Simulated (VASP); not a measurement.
The system is BaCa.

```xyz
2
Lattice="0.0000 3.2664 3.2664 3.2664 0.0000 3.2664 3.2664 3.2664 0.0000" Properties=species:S:1:pos:R:3 pbc="T T T"
Ba    3.2664    3.2664    3.2664
Ca    0.0000    0.0000    0.0000
```

The cell was built by a generator and needn't be a form met in nature.

* Program: VASP 6.6.1
* Task: relaxation of cell and atoms
* Functional: PBE
* Potentials or basis: VASP PAW PBE potentials, release 64 (Ba_sv, Ca_sv)
* Cutoff: 600 eV
* k mesh: 7 × 7 × 7
* Occupations: methfessel-paxton, width 0.1 eV
* Spin: no spin polarisation

At the start: pressure 9.1 GPa; volume 34.85 Å³/atom.

**Question.** How do energy, volume and symmetry change on relaxing?

**Answer.** Over 5 steps the energy falls by 432.7 meV/atom and the volume is 55.95 Å³/atom (+60.6 %); space group Fm-3m (No. 225, to 0.05 Å).

The path:
```tsv
step	energy change (eV)	largest force (eV/Å)	pressure (GPa)	volume (Å³)
1	0.0000	0.0000	9.06	69.70
2	-0.7172	0.0000	2.50	91.52
3	-0.8556	0.0000	0.51	105.71
4	-0.8649	0.0000	0.11	110.39
5	-0.8654	0.0000	0.00	111.90
```

Final structure:
```xyz
2
Lattice="0.0000 3.8247 3.8247 3.8247 0.0000 3.8247 3.8247 3.8247 0.0000" Properties=species:S:1:pos:R:3 pbc="T T T"
Ba    3.8247    3.8247    3.8247
Ca    0.0000    0.0000    0.0000
```

Caveat: the volume moved by over 15 % at a fixed basis, so the end points are rough.

The PBE cell relaxation behind this (2 atoms in its input) took 8.1 min of wall time on one MPI rank of Intel Xeon Platinum 8375C (Ice Lake). Launch command: `mpirun -np 1 vasp_std > vasp.out`. The host was shared with other jobs.
